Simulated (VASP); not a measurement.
Calculation: PBE GGA, VASP's PBE PAW potentials (set 64) (plane waves; VASP).

VASP ran on this input.

File POSCAR:
```
SrCl2
1.0
  0.0000000000   3.4997450000   3.4997450000
  3.4997450000   0.0000000000   3.4997450000
  3.4997450000   3.4997450000   0.0000000000
Sr Cl
1 2
Direct
 -0.0040320000   0.0112150000   0.0024070000
  0.7489700000   0.7484040000   0.7485130000
  0.2550620000   0.2403810000   0.2490800000
```

File KPOINTS:
```
Regular mesh
0
G
6 6 6
0 0 0
```

### INCAR
```
! general
SYSTEM =SrCl2
PREC   =Accurate
ENCUT  =300   ! plane-wave cut-off (eV)
LREAL  =F
LASPH  =T   ! aspherical one-centre terms

! electronic loop
EDIFF  =1E-6
NELM   =100   ! most electronic steps
ALGO   =Normal   ! blocked Davidson
LMAXMIX=4   ! l cut-off of mixed one-centre charges

! smearing
ISMEAR =0   ! Gaussian
SIGMA  =0.01   ! width (eV)

! functional
GGA    =PE   ! PBE

! ions
ISIF   =2   ! forces and stress, cell fixed

! output
LWAVE  =F
LCHARG =F
```

POTCAR, in this order: Sr_sv Cl (PBE.64 set). Program: vasp_std.

What VASP printed:

OUTCAR:
```
 ion  position               nearest neighbor table
   1  0.996  0.011  0.002-   3 2.97   2 2.98   3 3.00   2 3.02   2 3.04   3 3.05   2 3.09   3 3.12
  LATTYP: Found a face centered cubic cell.
 ALAT       =     6.9994900000
 Subroutine PRICEL returns:
 Original cell was already a primitive cell.
 Subroutine GETGRP returns: Found  1 space group operations
The static configuration has the point symmetry C_1 .
The dynamic configuration has the point symmetry C_1 .
 Subroutine INISYM returns: Found  1 space group operations
 Subroutine IBZKPT returns following result:
 Found    112 irreducible k-points:

 Following reciprocal coordinates:
            Coordinates               Weight
  0.000000  0.000000  0.000000      1.000000
  0.166667  0.000000  0.000000      2.000000
  0.000000  0.166667  0.000000      2.000000
  0.000000  0.000000  0.166667      2.000000
  0.166667  0.166667  0.166667      2.000000
  0.333333  0.000000  0.000000      2.000000
  0.000000  0.333333  0.000000      2.000000
  0.000000  0.000000  0.333333      2.000000
  0.333333  0.333333  0.333333      2.000000
  0.500000  0.000000  0.000000      1.000000
  0.000000  0.500000  0.000000      1.000000
  0.000000  0.000000  0.500000      1.000000
  0.500000  0.500000  0.500000      1.000000
  0.166667  0.166667  0.000000      2.000000
  0.000000  0.166667  0.166667      2.000000
  0.166667  0.000000  0.166667      2.000000
  0.333333  0.166667  0.000000      2.000000
  0.000000  0.333333  0.166667      2.000000
  0.166667  0.000000  0.333333      2.000000
  0.166667  0.166667 -0.166667      2.000000
  0.333333  0.166667  0.333333      2.000000
  0.166667  0.333333  0.000000      2.000000
  0.166667 -0.166667 -0.166667      2.000000
  0.333333  0.333333  0.166667      2.000000
  0.000000  0.166667  0.333333      2.000000
...
```

### OSZICAR
```
       N       E                     dE             d eps       ncg     rms          rms(c)
DAV:   1     0.114735238860E+03    0.11474E+03   -0.86441E+03  3592   0.875E+02
DAV:   2    -0.671117246047E+01   -0.12145E+03   -0.11901E+03  4704   0.208E+02
DAV:   3    -0.129129224325E+02   -0.62017E+01   -0.61971E+01  5232   0.524E+01
DAV:   4    -0.130558508148E+02   -0.14293E+00   -0.14290E+00  6016   0.681E+00
DAV:   5    -0.130576813715E+02   -0.18306E-02   -0.18305E-02  5288   0.638E-01    0.130E+01
DAV:   6    -0.127553931213E+02    0.30229E+00   -0.79284E-01  4896   0.508E+00    0.849E+00
DAV:   7    -0.127671134109E+02   -0.11720E-01   -0.46156E-01  5632   0.411E+00    0.205E+00
DAV:   8    -0.127716050901E+02   -0.44917E-02   -0.65116E-02  4544   0.147E+00    0.312E-01
DAV:   9    -0.127731021588E+02   -0.14971E-02   -0.27561E-03  5192   0.315E-01    0.116E-01
DAV:  10    -0.127743822211E+02   -0.12801E-02   -0.10854E-03  4176   0.211E-01    0.307E-02
DAV:  11    -0.127744690645E+02   -0.86843E-04   -0.10759E-04  5560   0.589E-02    0.384E-02
DAV:  12    -0.127744798678E+02   -0.10803E-04   -0.13661E-05  4368   0.210E-02    0.133E-02
DAV:  13    -0.127744830817E+02   -0.32140E-05   -0.88852E-06  4872   0.160E-02    0.301E-03
DAV:  14    -0.127744830555E+02    0.26257E-07   -0.30531E-07  3600   0.395E-03
   1 F= -.12774483E+02 E0= -.12774483E+02  d E =-.367939-104
```

### OUTCAR
```
------------------------ aborting loop because EDIFF is reached ----------------------------------------
  FORCE on cell =-STRESS in cart. coord.  units (eV):
  Direction    XX          YY          ZZ          XY          YZ          ZX
  --------------------------------------------------------------------------------------
  Total        0.2711853      0.2870254      0.2801179      0.0090006      0.0583549     -0.0222648
  in kB        5.0680111      5.3640358      5.2349469      0.1682070      1.0905571     -0.4160930
  external PRESSURE =       5.2223313 kB  Pullay stress =       0.0000000 kB
  volume of cell :       85.73
      direct lattice vectors                 reciprocal lattice vectors
     0.000000000  3.499745000  3.499745000    -0.142867552  0.142867552  0.142867552
     3.499745000  0.000000000  3.499745000     0.142867552 -0.142867552  0.142867552
     3.499745000  3.499745000  0.000000000     0.142867552  0.142867552 -0.142867552
 POSITION                                       TOTAL-FORCE (eV/Angst)
 -----------------------------------------------------------------------------------
      0.04767      3.49406      3.52488        -0.180589      0.015384     -0.089624
      5.23883      5.24081      5.24043         0.038944      0.026247      0.034720
      1.71299      1.76437      1.73392         0.141645     -0.041631      0.054904
 -----------------------------------------------------------------------------------
    total drift:                               -0.000014     -0.000046     -0.000007
  FREE ENERGIE OF THE ION-ELECTRON SYSTEM (eV)
  ---------------------------------------------------
  free  energy   TOTEN  =       -12.7744830555 eV

  energy  without entropy=      -12.7744830555  energy(sigma->0) =      -12.77448306
```
(Selected blocks of OUTCAR.)

At this cut-off the stress carries a Pulay error, which pulls relaxed volumes low.

The structure comes from a computed database's SrCl2 entry; how it stands against other phases isn't given here. The cell was not relaxed at this level, atoms are displaced from their ideal sites.
